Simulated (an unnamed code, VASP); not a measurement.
# Sb (zigzag Sb chain): VASP beside the unnamed code

One calculation is typed for both programs; each brings its own data sets. How far apart do they land? The cell is taken from a series of runs on this material, whose earlier steps may have relaxed, scaled, displaced or heated it; both programs get it as it stands.

Method: plane waves, with VASP 6.6.1 beside it; PBE, in the unnamed code.

### Step 1. Starting point

The cell holds 2 atoms: 2 Sb. Its edges and angles: a = 9.000 Å, b = 7.500 Å, c = 3.975 Å, α = 90.0°, β = 90.0°, γ = 90.0°. Vacuum lies along a and b. The structure's axis is c.

Coordinates:

```cif
data_structure
_symmetry_space_group_name_H-M 'P 1'
_symmetry_Int_Tables_number 1
_cell_length_a 9.0000
_cell_length_b 7.5000
_cell_length_c 3.9752
_cell_angle_alpha 90.000
_cell_angle_beta 90.000
_cell_angle_gamma 90.000
_cell_volume 268.32
loop_
_atom_site_label
_atom_site_type_symbol
_atom_site_fract_x
_atom_site_fract_y
_atom_site_fract_z
_atom_site_occupancy
Sb1 Sb 0.39477 0.50000 0.00000 1
Sb2 Sb 0.60523 0.50000 0.50000 1
```

### Step 2. VASP: single point, PBE

A single point takes one fixed geometry, so differences don't come from the geometry; what else differs is listed under the comparison.

Lines of VASP's logs that name or quote its potential files are left out.

INCAR reads:

```
SYSTEM = Sb
PREC = Accurate
ENCUT = 400
EDIFF = 1E-06
NELM = 120
ISMEAR = -1
SIGMA = 0.05
LREAL = .FALSE.
ALGO = Normal
GGA = PE
NBANDS = 11
LORBIT = 11
LWAVE = .FALSE.
LCHARG = .FALSE.
ISIF = 2
LASPH = .TRUE.
GGA_COMPAT = .FALSE.
EFERMI = MIDGAP
```

POSCAR reads:

```
Sb
1.0
    9.0000000000      0.0000000000      0.0000000000
    0.0000000000      7.5000000000      0.0000000000
    0.0000000000      0.0000000000      3.9751723224
Sb
2
Direct
    0.3947720860      0.5000000000      1.0000000000
    0.6052279140      0.5000000000      0.5000000000
```

KPOINTS reads:

```
Automatic mesh
0
Gamma
1 1 21
0 0 0
```

Potentials, in the order of the species: Sb (PBE family, release 64).

Command:

```console
mpirun -np 1 vasp_std
```

Numbers of over 12 decimals in the logs are rounded to 6 here.

The log of the run:

```text
[banner, memory and clock lines left out]
running    1 mpi-ranks, on    1 nodes
 distrk:  each k-point on    1 cores,    1 groups
 distr:  one band on    1 cores,    1 groups

 POSCAR found type information on POSCAR Sb
 POSCAR found :  1 types and       2 ions
 LDA part: xc-table for (Slater+PW92), standard interpolation
 POSCAR, INCAR and KPOINTS ok, starting setup
 FFT: planning ... GRIDC
 FFT: planning ... GRID_SOFT
 FFT: planning ... GRID
 WAVECAR not read
 entering main loop
       N       E                     dE             d eps       ncg     rms          rms(c)
DAV:   1     0.401068833795E+02    0.40107E+02   -0.24860E+03   242   0.479E+02
DAV:   2    -0.363354149409E+01   -0.43740E+02   -0.42629E+02   342   0.808E+01
DAV:   3    -0.718177475432E+01   -0.35482E+01   -0.35405E+01   301   0.285E+01
DAV:   4    -0.725348763046E+01   -0.71713E-01   -0.71705E-01   302   0.520E+00
DAV:   5    -0.725540741309E+01   -0.19198E-02   -0.19198E-02   343   0.936E-01    0.289E+00
DAV:   6    -0.718343383165E+01    0.71974E-01   -0.44562E-02   272   0.101E+00    0.173E+00
DAV:   7    -0.713873156401E+01    0.44702E-01   -0.10844E-01   271   0.155E+00    0.139E-01
DAV:   8    -0.713844845783E+01    0.28311E-03   -0.50945E-03   273   0.453E-01    0.480E-02
DAV:   9    -0.713856052612E+01   -0.11207E-03   -0.42089E-04   265   0.117E-01    0.312E-02
DAV:  10    -0.713901225910E+01   -0.45173E-03   -0.26352E-04   254   0.923E-02    0.112E-02
DAV:  11    -0.713918397062E+01   -0.17171E-03   -0.46537E-05   251   0.454E-02    0.592E-03
DAV:  12    -0.713926836476E+01   -0.84394E-04   -0.33183E-05   242   0.334E-02    0.223E-03
DAV:  13    -0.713927754873E+01   -0.91840E-05   -0.24410E-06   257   0.100E-02    0.135E-03
DAV:  14    -0.713928011326E+01   -0.25645E-05   -0.98268E-07   248   0.613E-03    0.789E-04
DAV:  15    -0.713928028189E+01   -0.16863E-06   -0.17856E-08   255   0.826E-04
   1 F= -.71392803E+01 E0= -.71374502E+01  d E =-.366024E-02
```

Hardware: 1 MPI rank of Intel Xeon Platinum 8375C at 2.90GHz (Ice Lake), shared host.

Parts of OUTCAR (step 2):

```text
ion  position               nearest neighbor table
   1  0.395  0.500  0.000-   2 2.75   2 2.75
   2  0.605  0.500  0.500-   1 2.75   1 2.75

  LATTYP: Found a simple orthorhombic cell.
 ALAT       =     3.9751723224
 B/A-ratio  =     1.8867106610
 C/A-ratio  =     2.2640527932

 Subroutine GETGRP returns: Found  8 space group operations
 (whereof  4 operations were pure point group operations)

The static configuration has the point symmetry C_2v.
 The point group associated with its full space group is D_2h.

 Found     11 irreducible k-points:

   k-points           NKPTS =     11   k-points in BZ     NKDIM =     11   number of bands    NBANDS=     11

   dimension x,y,z NGX =    60 NGY =   50 NGZ =   28
   dimension x,y,z NGXF=   120 NGYF=  100 NGZF=   56

   ENCUT  =  400.0 eV  29.40 Ry    5.42 a.u.  14.68 12.23  6.48*2*pi/ulx,y,z

   NELECT =      10.0000    total number of electrons

 k-points in reciprocal lattice and weights: Automatic mesh
   0.00000000  0.00000000  0.00000000       0.048
   0.00000000  0.00000000  0.04761905       0.095
   0.00000000  0.00000000  0.09523810       0.095
   0.00000000  0.00000000  0.14285714       0.095
   0.00000000  0.00000000  0.19047619       0.095
   0.00000000  0.00000000  0.23809524       0.095
   0.00000000  0.00000000  0.28571429       0.095
   0.00000000  0.00000000  0.33333333       0.095
   0.00000000  0.00000000  0.38095238       0.095
   0.00000000  0.00000000  0.42857143       0.095
   0.00000000  0.00000000  0.47619048       0.095

 average (electrostatic) potential at core
       1 -94.4409       2 -94.4409

 E-fermi :  -2.1453

 k-point     1 :       0.0000    0.0000    0.0000
  band No.  band energies     occupation
      1     -12.8176      2.00000
      2      -8.4505      2.00000
      3      -4.0564      2.00000
      4      -2.9294      2.00000
      5      -2.8950      2.00000
      6      -0.7939      0.00000
      7       0.1066      0.00000
      8       1.3252      0.00000
      9       1.9726      0.00000
     10       2.5946      0.00000
    ...

 k-point     2 :       0.0000    0.0000    0.0476
  band No.  band energies     occupation
      1     -12.7964      2.00000
      2      -8.4576      2.00000
      3      -4.0368      2.00000
      4      -3.0678      2.00000
      5      -2.9264      2.00000
      6      -0.7949      0.00000
      7       0.3165      0.00000
      8       1.3208      0.00000
      9       1.8432      0.00000
     10       2.6625      0.00000
    ...

 k-point     3 :       0.0000    0.0000    0.0952
  band No.  band energies     occupation
      1     -12.7329      2.00000
      2      -8.4825      2.00000
      3      -3.9782      2.00000
      4      -3.4704      2.00000
      5      -2.9210      2.00000
      6      -0.8000      0.00000
      7       0.8239      0.00000
      8       1.2285      0.00000
      9       1.6525      0.00000
     10       2.7930      0.00000
    ...

  Total       -0.0819223      0.3484957      0.0270160      0.0000000      0.0000000      0.0000000
  in kB       -0.4891626      2.0808857      0.1613141      0.0000000      0.0000000      0.0000000
  external PRESSURE =       0.5843458 kB  Pullay stress =       0.0000000 kB

  energy-cutoff  :      400.00
  volume of cell :      268.32
      direct lattice vectors                 reciprocal lattice vectors
     9.000000000  0.000000000  0.000000000     0.111111111  0.000000000  0.000000000
     0.000000000  7.500000000  0.000000000     0.000000000  0.133333333  0.000000000
     0.000000000  0.000000000  3.975172322     0.000000000  0.000000000  0.251561421

 POSITION                                       TOTAL-FORCE (eV/Angst)
 -----------------------------------------------------------------------------------
      3.55295      3.75000      0.00000        -0.076817      0.000000      0.000000
      5.44705      3.75000      1.98759         0.076817      0.000000      0.000000
 -----------------------------------------------------------------------------------
    total drift:                                0.000000      0.000000      0.000000

  FREE ENERGIE OF THE ION-ELECTRON SYSTEM (eV)
  ---------------------------------------------------
  free  energy   TOTEN  =        -7.1392802819 eV

  energy  without entropy=       -7.1356200412  energy(sigma->0) =       -7.13745016

 total charge
# of ion       s       p       d       tot
------------------------------------------
    1        1.211   1.169   0.024   2.404
    2        1.211   1.169   0.024   2.404
--------------------------------------------------
tot          2.422   2.338   0.048   4.807

[... 3 further parts left out ...]
```

### Step 3. The unnamed code: single point, PBE

The unnamed code runs on its default PAW (the set named soft_2) files.

The same cell, functional, mesh and smearing now go to the unnamed code, which takes its cutoff from its data sets.

input.yaml reads:

```yaml
crystal:
  lattice:
    - [9.0, 0.0, 0.0]
    - [0.0, 7.5, 0.0]
    - [0.0, 0.0, 3.9751723224]
  atoms:
    - { symbol: Sb, position: [0.394772086, 0.5, 0.0] }
    - { symbol: Sb, position: [0.605227914, 0.5, 0.5] }
kpoints:
  mp_grid: { grid: [1, 1, 21] }
  band_path: { path: ["Γ", Z], npoints: 60 }
scf:
  occupations: { method: fermi_dirac, width: 0.05 }
hamiltonian:
  xc: pbe
output:
  transmission:
    e_range: [-2, 2]
    de: 0.035
    kmesh: [1, 1]
    reduced_basis: true
    leads: [[0, 0]]
  dos: { projected: true, e_range: [-6, 4] }
  write_potential: true
  write_density: true
  volumetric_format: npy
  elf: true
```

Command:

```console
dft run input.yaml --threads 4 --pin off --max-ram 8192MiB --backend cpu --events-out ev --progress --plain --runs-dir out
```

The log of the run:

```text
Engine: dft, aarch64-unknown-linux-gnu
Pseudopotentials: kind: paw
Pseudopotential: Sb, paw, valence charge 15, recommended cutoff 420 eV (normal), Sb.paw
Functional definition: PBE
  parameter kappa = 0.804
  parameter beta = 0.066725
  exchange = pbe_x(kappa = kappa, mu = beta*pi^2/3)
  correlation = pbe_c(beta = beta)
Crystal: 2 atoms, lattice volume = 268.324 Å³
Basis set: ecut = 420 eV, 5267 PW (Γ)
Bands: 19, of which v1, the nominal top of the filled ones, is band 15 counted from 1 (14 counted from 0)
Symmetry: 8 space group operations
Space group: Pmma (ITA 51), of the structure as read, at distance tolerance 6.4e-5 Å
k-points: 11 of 21
Non-local potential: Sb, projectors of the file, l = 0: 2, l = 1: 2, l = 2: 2, l = 3: 2
PAW form: soft (Blöchl's): semilocal exchange-correlation on the pseudo side does not see the compensation charge
PAW one-centre angular grid: Sb, 590 points (default); XC on 64 Gauss nodes
Initial density: superposition of atomic densities (neutral atoms: chi_scale 0, normalization atom), corrected by the library's trained network
Initial wavefunctions: pseudopotential atomic-orbital guess
Functional: x = pbe(κ = 0.804, μ = 0.219515), c = pbe(β = 0.066725)
SCF iter   1: F=—  HF=-12967.851386 eV  |F-HF|=—  |Δ(HF+E_count)|=         —  Δρ=8.19e-4  dr2=2.96e-3  ethr=1.77e-3  ⟨swp⟩=7.3  Hψ=1147  notcnv=0
preconditioner: auto → Resta (q_TF=auto, 1.894 Å⁻¹)  ε∞=2.0  [insulator: Δε(μ)=0.299 eV  Ē_g=7.233 eV  σ=0.050 eV  W_gap=0.90  n_scr=30 (ndim 8)  ℏωp=7.2 eV  f_vac=0.626  D(μ)=0.35/eV (n_scr^D=0)  ε∞_Penn≈2.0  vacuum switching on, ρ_ref=3.8e-3 e/Å³]
SCF iter   2: F=—  HF=-12967.854763 eV  |F-HF|=—  |Δ(HF+E_count)|=   3.38e-3  Δρ=5.31e-4  dr2=1.37e-3  ethr=9.88e-6  ⟨swp⟩=2.2  Hψ=504  notcnv=0
SCF iter   3: F=—  HF=-12967.855297 eV  |F-HF|=—  |Δ(HF+E_count)|=   5.35e-4  Δρ=2.47e-4  dr2=1.58e-4  ethr=4.57e-6  ⟨swp⟩=2.0  Hψ=413  notcnv=0
SCF iter   4: F=—  HF=-12967.855328 eV  |F-HF|=—  |Δ(HF+E_count)|=   3.12e-5  Δρ=1.26e-4  dr2=3.56e-5  ethr=5.26e-7  ⟨swp⟩=3.0  Hψ=405  notcnv=0
SCF iter   5: F=—  HF=-12967.855318 eV  |F-HF|=—  |Δ(HF+E_count)|=   1.05e-5  Δρ=2.62e-5  dr2=1.49e-6  ethr=1.19e-7  ⟨swp⟩=2.0  Hψ=374  notcnv=0
SCF iter   6: F=-12967.855317 eV  HF=-12967.855317 eV  |F-HF|=2.28e-8  |Δ(HF+E_count)|=   4.71e-7  Δρ=3.49e-6  dr2=2.76e-8  ethr=3.33e-10  ⟨swp⟩=4.0  Hψ=826  notcnv=0
SCF 1 converged in 6 iterations: F = -12967.855317 eV  dr2 = 2.76e-8
  greatest PAW one-centre occupation: 0.996 electrons in one spin orbital (limit 2), on the Sb atom at site 1 (counted from 0), in its partial waves of l = 2
NSCF: frozen V_eff on 61 k-points
transmission: 5 of 30 steps passed
transmission: 10 of 30 steps passed
[...]
transmission: 30 of 30 steps passed
WARN: The output density's exchange-correlation potential varies sharply where the density is thin. Do not read a vacuum level from v_tot or v_xc, or from such a field of the output density. On a cell that repeats whose density bears no net charge and no dipole along the vacuum's axis use v_es (v_loc + v_h of the components); under efield.dipole_correction with no amplitude use v_es + v_field, which holds any externa [...]
SCF converged after 6 iterations
Free energy (F): -12967.855317 eV
Harris-Foulkes:  -12967.855317 eV  (|F-HF|=2.28e-8)
Internal energy: -12967.851620 eV  (E = F + TS)
E sigma→0 (E₀):  -12967.853469 eV
Entropy (-TS):   -0.003697 eV (-1.849 meV/atom)
Fermi energy:    -1.500701 eV
--- Per-component energies (eV) ---
  E_band       = -657.167351
  E_kinetic    = 411.657548
  E_local      = -7034.762088  (includes V_loc(G=0)·N_el)
  E_nonlocal   = 724.166379
  E_hartree    = 3209.671692
  E_xc         = -274.559359
  E_vxc        = -189.121959  (∫ρ·V_xc dr)
  E_paw        = -9150.417045  (= ΣΔE_a)
  E_vpaw       = -988.437594  (= ΣTr[D̂ρ^β])
  E_aug_tail   = -0.000003  (compensation charges beyond the density's cutoff)
  E_ewald      = -853.608745
  E_smearing   = -0.003697  (= −TS)
  E_closure    = 0.000000  (closes the sum)
  Σ components = -12967.855317   (vs F -12967.855317, Δ=0.00e0)
--- Band table (eV; the first three rows and the last of 11) ---
  k-point 0: bands = [... 11 lower, -7.8443, -3.4067, -2.3153, -2.2406, -0.1636, 0.7776, 1.9588, 2.5970]
  k-point 1: bands = [... 11 lower, -7.8510, -3.3871, -2.4123, -2.3125, -0.1645, 0.9860, 1.9532, 2.4695]
  k-point 2: bands = [... 11 lower, -7.8742, -3.3285, -2.8132, -2.3074, -0.1693, 1.4897, 1.8556, 2.2853]
  k-point 10: bands = [... 11 lower, -9.7780, -3.9205, -3.6580, -1.6500, -1.3513, 1.3311, 1.6771, 4.1271]
--- Transmission ---
  basis      : 595 plane waves across, 5 finite elements along
  points     : 1, standing for a mesh of 1 x 1
  filling    : by the input's occupations and mesh, since the crystals that have channels conduct as metals do. If one of these is a semiconductor, that mesh has misplaced its level
  energies   : 115 from -2.000000 to 1.990000 eV about the Fermi level, 0.035000 eV apart; the leads are filled to 0.000000 eV, and channels, transmission and decay are at -0.005000 eV
  crystal 0  : Sb2, at the sites [0, 0], period 3.9752 Å: whole cells are its period
    offset         : up to 0.0000 Å between an atom of the period and one for which it stands
    filled         : 0.2 meV under the level at which it is neutral
    channels       : 1.000000e0 a spin
    conductance    : 1.1479e14 S/m² at 300 K; may be off by some 0.0 % by where its bands' edges are placed, 0.0 % from the distance to neutral
```

Run time: 28 s. Hardware: 4 threads of Arm Neoverse V2, shared host.

### Step 4. Differences

Known differences besides the potentials themselves: the data sets hold 30 valence electrons in the unnamed code (on its default PAW (the set named soft_2) files) and 10 in VASP; the cutoff is 420 eV in the unnamed code and 400 eV in VASP. Total energies have different zeros and are not compared.

The two programs side by side:

| quantity | unnamed code | VASP | difference |
| --- | --- | --- | --- |
| gap on the k mesh (eV) | 0.299 | 0.300 | -0.001 |

A gap on the mesh is an upper bound, since the band edges may lie between its points.

### Step 5. Summary of results

* difference in gap on the k mesh (single point, PBE): -0.0014 eV

What this shows: The difference in gap on the k mesh is -0.0014 eV (single point, PBE), within the 0.08 eV picked in this series as the mark of a large difference. The data sets hold unlike numbers of valence electrons (30 in the unnamed code and 10 in VASP), so part of the differences may come from the potentials. Such differences can come from data sets, numerical settings and the points named under the comparisons, not from the functional's error against experiment.

[Lines on the potential files, build, host, timing and source positions are cut from VASP's logs without a mark.]

[Logs are printed without paths, hosts, clocks, repeated set-up lines and the standing remarks that a program may print on its own settings, such as how far it seeks lower states.]

[Hosts, paths, dates, database ids (printed as entryN), source tags and the programs' standing remarks are cut or masked in the printed files.]

[VASP runs that did not converge can be left out without a line of their own.]
